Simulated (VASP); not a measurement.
# GdCo2 (Fm-3m) in VASP: single point with PBE

Aim: the single point of GdCo2 with PBE.

Everything below comes from runs of VASP 6.6.1. Logs are shortened: lines on timing, memory, paths and dates and some standing lists are left out, and cuts for length are marked.

**1. The cell of the first run**

Symmetry: Fm-3m, No. 225, cubic system. The conventional cell has a = 5.717 Å, b = 5.717 Å, c = 5.717 Å, α = 90.00°, β = 90.00°, γ = 90.00°. Within 3.3 Å of Gd (site symmetry m-3m) lie 8 Co at 2.48 Å. Co (site symmetry -43m) has 4 Gd at 2.48 Å and 6 Co at 2.86 Å within 3.3 Å.

**2. Single point, PBE, collinear spin**

The input, INCAR:

```
SYSTEM = GdCo2
PREC = Accurate
ENCUT = 600
EDIFF = 1E-6
ISMEAR = -1
SIGMA = 0.1
LREAL = .False.
LASPH = .True.
NELM = 200
ALGO = Normal
ISIF = 2
LWAVE = .False.
LCHARG = .False.
ISPIN = 2
MAGMOM = 7.48 -0.51 -0.51
LORBIT = 11
LMAXMIX = 6
GGA = PE
NBANDS = 29
GGA_COMPAT = .False.
```

The input, KPOINTS:

```
regular mesh
0
Gamma
  7 7 7
  0 0 0
```

The input, POSCAR:

```
GdCo2
1.0
    0.0000000000      2.8582886500      2.8582886500
    2.8582886500      0.0000000000      2.8582886500
    2.8582886500      2.8582886500      0.0000000000
Gd Co
1 2
Direct
    0.0000000000      0.0000000000      0.0000000000
    0.2500000000      0.2500000000      0.2500000000
    0.7500000000      0.7500000000      0.7500000000
```

Potentials or basis: VASP PAW PBE potentials, release 64 (Gd, Co).

Command:

```console
> cat potpaw_PBE.64/Gd/POTCAR potpaw_PBE.64/Co/POTCAR > POTCAR
> mpirun -np 1 vasp_std > vasp.out
```

OUTCAR:

```text
SYSTEM = GdCo2
   PREC = Accurate
   ENCUT = 600
   EDIFF = 1E-6
   ISMEAR = -1
   LREAL = .False.
   LASPH = .True.
   NELM = 200
   ISIF = 2
   ISPIN = 2
   LORBIT = 11
   GGA = PE

 ion  position               nearest neighbor table
   1  0.000  0.000  0.000-   3 2.48   3 2.48   3 2.48   2 2.48   3 2.48   2 2.48   2 2.48   2 2.48

   2  0.250  0.250  0.250-   1 2.48   1 2.48   1 2.48   1 2.48   3 2.86   3 2.86   3 2.86   3 2.86
                             3 2.86   3 2.86
   3  0.750  0.750  0.750-   1 2.48   1 2.48   1 2.48   1 2.48   2 2.86   2 2.86   2 2.86   2 2.86
                             2 2.86   2 2.86

  LATTYP: Found a face centered cubic cell.
 ALAT       =     5.7165773000

  Lattice vectors:

 A1 = (   0.0000000000,   2.8582886500,   2.8582886500)
 A2 = (   2.8582886500,   0.0000000000,   2.8582886500)
 A3 = (   2.8582886500,   2.8582886500,   0.0000000000)

Analysis of symmetry for initial positions (statically):
=====================================================================
 Subroutine PRICEL returns:
 Original cell was already a primitive cell.

 Routine SETGRP: Setting up the symmetry group for a
 face centered cubic supercell.

 Subroutine GETGRP returns: Found 48 space group operations
 (whereof 48 operations were pure point group operations)
 out of a pool of 48 trial point group operations.

The static configuration has the point symmetry O_h .

Analysis of symmetry for dynamics (positions and initial velocities):
=====================================================================
 Subroutine PRICEL returns:
 Original cell was already a primitive cell.

 Routine SETGRP: Setting up the symmetry group for a
 face centered cubic supercell.

 Subroutine GETGRP returns: Found 48 space group operations
 (whereof 48 operations were pure point group operations)
 out of a pool of 48 trial point group operations.

The dynamic configuration has the point symmetry O_h .

Analysis of structural, dynamic, and magnetic symmetry:
=====================================================================
 Subroutine PRICEL returns:
 Original cell was already a primitive cell.

 Routine SETGRP: Setting up the symmetry group for a
 face centered cubic supercell.

 Subroutine GETGRP returns: Found 48 space group operations
 (whereof 48 operations were pure point group operations)
 out of a pool of 48 trial point group operations.

The overall configuration has the point symmetry O_h .

 Subroutine INISYM returns: Found 48 space group operations
 (whereof 48 operations are pure point group operations),
 and found     1 'primitive' translations

----------------------------------------------------------------------------------------

                                     Primitive cell

  volume of cell :      46.7034

  direct lattice vectors                    reciprocal lattice vectors
     0.000000000  2.858288650  2.858288650    -0.174929848  0.174929848  0.174929848
     2.858288650  0.000000000  2.858288650     0.174929848 -0.174929848  0.174929848
     2.858288650  2.858288650  0.000000000     0.174929848  0.174929848 -0.174929848

  length of vectors
     4.042230574  4.042230574  4.042230574     0.302987385  0.302987385  0.302987385

  position of ions in fractional coordinates (direct lattice)
     0.000000000  0.000000000  0.000000000
     0.250000000  0.250000000  0.250000000
     0.750000000  0.750000000  0.750000000

  ion indices of the primitive-cell ions
   primitive index   ion index
                 1           1
                 2           2
                 3           3

----------------------------------------------------------------------------------------

 KPOINTS: regular mesh

Automatic generation of k-mesh.
 Grid dimensions read from file:
 generate k-points for:    7    7    7

 Generating k-lattice:

  Cartesian coordinates                     Fractional coordinates (reciprocal lattice)
    -0.024989978  0.024989978  0.024989978     0.142857143  0.000000000  0.000000000
     0.024989978 -0.024989978  0.024989978     0.000000000  0.142857143  0.000000000
     0.024989978  0.024989978 -0.024989978     0.000000000  0.000000000  0.142857143

  Length of vectors
     0.043283912  0.043283912  0.043283912

  Shift w.r.t. Gamma in fractional coordinates (k-lattice)
     0.000000000  0.000000000  0.000000000

 Subroutine IBZKPT returns following result:
 ===========================================

 Found     20 irreducible k-points:

 Following reciprocal coordinates:
            Coordinates               Weight
  0.000000  0.000000  0.000000      1.000000
  0.142857  0.000000  0.000000      8.000000
  0.285714  0.000000  0.000000      8.000000
  0.428571  0.000000  0.000000      8.000000
  0.142857  0.142857  0.000000      6.000000
  0.285714  0.142857  0.000000     24.000000
[... 12 lines left out ...]
 -0.428571  0.428571  0.142857     24.000000
 -0.285714  0.428571  0.142857     24.000000
   k-points           NKPTS =     20   k-points in BZ     NKDIM =     20   number of bands    NBANDS=     29
   number of dos      NEDOS =    301   number of ions     NIONS =      3
   total plane-waves  NPLWV =  32768
   dimension x,y,z NGX =    32 NGY =   32 NGZ =   32
   dimension x,y,z NGXF=    64 NGYF=   64 NGZF=   64
   ions per type =               1   2
   NGX,Y,Z   is equivalent  to a cutoff of  13.16, 13.16, 13.16 a.u.
   NGXF,Y,Z  is equivalent  to a cutoff of  26.32, 26.32, 26.32 a.u.
 SYSTEM =  GdCo2
   PREC   = accura    normal or accurate (medium, high low for compatibility)
   ISTART =      0    job   : 0-new  1-cont  2-samecut
   ICHARG =      2    charge: 1-file 2-atom 10-const
   ISPIN  =      2    spin polarized calculation?
   LNONCOLLINEAR =      F non collinear calculations
   LSORBIT =      F    spin-orbit coupling
   LASPH  =      T    aspherical Exc in radial PAW
   ENCUT  =  600.0 eV  44.10 Ry    6.64 a.u.   8.07  8.07  8.07*2*pi/ulx,y,z
   NELM   =    200;   NELMIN=  2; NELMDL= -5     # of ELM steps
   EDIFF  = 0.1E-05   stopping-criterion for ELM
   LREAL  =      F    real-space projection
   EDIFFG = 0.1E-04   stopping-criterion for IOM
   NSW    =      0    number of steps for IOM
   IBRION =     -1    ionic relax: 0-MD 1-quasi-New 2-CG
   NFREE  =      0    steps in history (QN), initial steepest desc. (CG)
   ISIF   =      2    stress and relaxation
   ISYM   =      2    0-nonsym 1-usesym 2-fastsym
   POTIM  = 0.5000    time-step for ionic-motion
   TEBEG  =    0.0;   TEEND  =   0.0 temperature during run
   PSTRESS=    0.0 pullay stress
   NELECT =      36.0000    total number of electrons
   NUPDOWN=      -1.0000    fix difference up-down
   EMIN   =  10.00;   EMAX   =-10.00  energy-range for DOS
   EFERMI =   0.00;   METHOD = LEGACY
   ISMEAR =    -1;   SIGMA  =   0.10  broadening in eV -4-tet -1-fermi 0-gaus
   EFERMI_NEDOS =   21; number of points for ismear=-14 and -15
   IALGO  =     38    algorithm
   IMIX   =      4    mixing-type and parameters
     AMIX     =   0.40;   BMIX     =  1.00
     AMIX_MAG =   1.60;   BMIX_MAG =  1.00
  volume/ion in A,a.u.               =      15.57       105.06
  Fermi-wavevector in a.u.,A,eV,Ry     =   1.501042  2.836559 30.655665  2.253128
  Thomas-Fermi vector in A             =   2.612464
   LORBIT       =     11    0 simple, 1 ext, 2 COOP (PROOUT), +10 PAW based schemes
   GGA     = PE    functional components
   LHFCALC =     F    Hartree Fock is set to
   AEXX    =    0.0000 exact exchange contribution
   IVDW    =     0    specifies the selected vdW correction
   LEPSILON=     F    determine dielectric tensor
   LRPA    =     F    only Hartree local field effects (RPA)
 spin polarized calculation
  energy-cutoff  :      600.00
  volume of cell :       46.70
 maximum number of plane-waves:      1580
   NGX = 17   NGY = 17   NGZ = 17

 number of electron      36.0000019 magnetization       6.1957163

 Free energy of the ion-electron system (eV)
  ---------------------------------------------------
  ext. energy  EPLUGINS =         0.00000000
  ---------------------------------------------------
  free energy    TOTEN  =       -22.78760751 eV

  energy without entropy =      -22.64238487  energy(sigma->0) =      -22.71499619

 E-fermi :   6.2520     XC(G=0): -12.1039

 val. band max:        6.2393635366   @ k =  -0.4286   0.2857   0.0000
 cond. band min:       6.2546443949   @ k =  -0.1429   0.1429   0.0000
 fundamental gap:      0.0152808583
 Fermi energy:         6.2520070968

 spin component 1

 k-point     1 :       0.0000    0.0000    0.0000
  band No.  band energies     occupation
      1     -37.2787      1.00000
      2     -14.9340      1.00000
      3     -14.9340      1.00000
      4     -14.9340      1.00000
      5       0.3372      1.00000
      6       3.1197      1.00000
[... 21 lines left out ...]
     28      15.9372      0.00000
     29      16.6024      0.00000

 k-point     2 :       0.1429    0.0000    0.0000
  band No.  band energies     occupation
      1     -37.2749      1.00000
      2     -14.9849      1.00000
      3     -14.9374      1.00000
      4     -14.9374      1.00000
      5       0.7447      1.00000
      6       3.0987      1.00000
[... 21 lines left out ...]
     28      15.7388      0.00000
     29      16.9567      0.00000

 k-point     3 :       0.2857    0.0000    0.0000
  band No.  band energies     occupation
      1     -37.2663      1.00000
      2     -15.0954      1.00000
      3     -14.9449      1.00000
      4     -14.9449      1.00000
      5       1.7682      1.00000
      6       3.0038      1.00000
[... 509 lines left out ...]
      4     -14.9867      1.00000
      5       2.8215      1.00000
      6       2.8350      1.00000
[... 21 lines left out ...]
     28      12.0756      0.00000
     29      12.8657      0.00000

 k-point    20 :      -0.2857    0.4286    0.1429
  band No.  band energies     occupation
      1     -37.2522      1.00000
      2     -15.1161      1.00000
      3     -15.0839      1.00000
      4     -14.9841      1.00000
      5       2.7959      1.00000
      6       2.8829      1.00000
[... 21 lines left out ...]
     28      12.7295      0.00000
     29      12.7334      0.00000
 Fermi energy:         6.2520070968

 spin component 2

 k-point     1 :       0.0000    0.0000    0.0000
  band No.  band energies     occupation
      1     -34.1806      1.00000
      2     -12.7833      1.00000
      3     -12.7833      1.00000
      4     -12.7833      1.00000
      5       0.6591      1.00000
      6       3.2688      1.00000
[... 21 lines left out ...]
     28      16.3028      0.00000
     29      16.9513      0.00000

 k-point     2 :       0.1429    0.0000    0.0000
  band No.  band energies     occupation
      1     -34.1756      1.00000
      2     -12.8512      1.00000
      3     -12.7874      1.00000
      4     -12.7874      1.00000
      5       1.0848      1.00000
      6       3.3488      1.00000
[... 21 lines left out ...]
     28      16.0835      0.00000
     29      17.3039      0.00000

 k-point     3 :       0.2857    0.0000    0.0000
  band No.  band energies     occupation
      1     -34.1641      1.00000
      2     -12.9968      1.00000
      3     -12.7967      1.00000
      4     -12.7967      1.00000
      5       2.1314      1.00000
      6       3.5911      1.00000
[... 510 lines left out ...]
      5       3.1324      1.00000
      6       3.1631      1.00000
[... 21 lines left out ...]
     28      12.8185      0.00000
     29      13.6008      0.00000

 k-point    20 :      -0.2857    0.4286    0.1429
  band No.  band energies     occupation
      1     -34.1454      1.00000
      2     -13.0216      1.00000
      3     -12.9791      1.00000
      4     -12.8469      1.00000
      5       3.1685      1.00000
      6       3.3036      1.00000
[... 21 lines left out ...]
     28      13.4791      0.00000
     29      13.5812      0.00000

------------------------ aborting loop because EDIFF is reached ----------------------------------------

  FORCE on cell =-STRESS in cart. coord.  units (eV):
  Direction    XX          YY          ZZ          XY          YZ          ZX
  --------------------------------------------------------------------------------------
  -------------------------------------------------------------------------------------
  Total        4.9915999      4.9915999      4.9915999     -0.0000000     -0.0000000      0.0000000
  in kB      171.2387710    171.2387710    171.2387710     -0.0000000     -0.0000000      0.0000000
  external PRESSURE =     171.2387710 kB  Pullay stress =       0.0000000 kB

 VOLUME and BASIS-vectors are now :
 -----------------------------------------------------------------------------
  energy-cutoff  :      600.00
  volume of cell :       46.70
      direct lattice vectors                 reciprocal lattice vectors
     0.000000000  2.858288650  2.858288650    -0.174929848  0.174929848  0.174929848
     2.858288650  0.000000000  2.858288650     0.174929848 -0.174929848  0.174929848
     2.858288650  2.858288650  0.000000000     0.174929848  0.174929848 -0.174929848

 POSITION                                       TOTAL-FORCE (eV/Angst)
 -----------------------------------------------------------------------------------
      0.00000      0.00000      0.00000         0.000000     -0.000000      0.000000
      1.42914      1.42914      1.42914        -0.000000      0.000000     -0.000000
      4.28743      4.28743      4.28743         0.000000     -0.000000      0.000000
 -----------------------------------------------------------------------------------
    total drift:                                0.000000     -0.000000      0.000000

  FREE ENERGIE OF THE ION-ELECTRON SYSTEM (eV)
  ---------------------------------------------------
  free  energy   TOTEN  =       -22.7876075147 eV

  energy  without entropy=      -22.6423848685  energy(sigma->0) =      -22.71499619

 total charge

# of ion       s       p       d       f       tot
--------------------------------------------------
    1        2.111   5.538   0.979   7.067  15.695
    2        0.473   0.299   7.570   0.000   8.342
    3        0.473   0.299   7.570   0.000   8.342
--------------------------------------------------
tot          3.056   6.136  16.119   7.067  32.378

 magnetization (x)

# of ion       s       p       d       f       tot
--------------------------------------------------
    1        0.012  -0.053   0.165   6.663   6.786
    2        0.021   0.025  -0.496   0.000  -0.449
    3        0.021   0.025  -0.496   0.000  -0.449
--------------------------------------------------
tot          0.054  -0.003  -0.826   6.663   5.888
```

Run time: 84 s. Hardware: 1 thread of Intel Xeon 8481C, shared host; peak memory 0.25 GiB.

What came out:

```yaml
Free_energy: -22.7876 eV
Pressure: 17.1 GPa
Net_moment: 6.20 μB per cell
Site_moments: Gd +6.79; Co -0.45 μB
Valence_electrons_inside_the_program's_atomic_spheres: Gd 15.70; Co 8.34
```

Caveat: the cell stands under pressure; spin-orbit coupling is left out, which moves the levels of the heavy elements; semilocal functionals describe open f shells poorly, which spoils levels, moments and volumes.
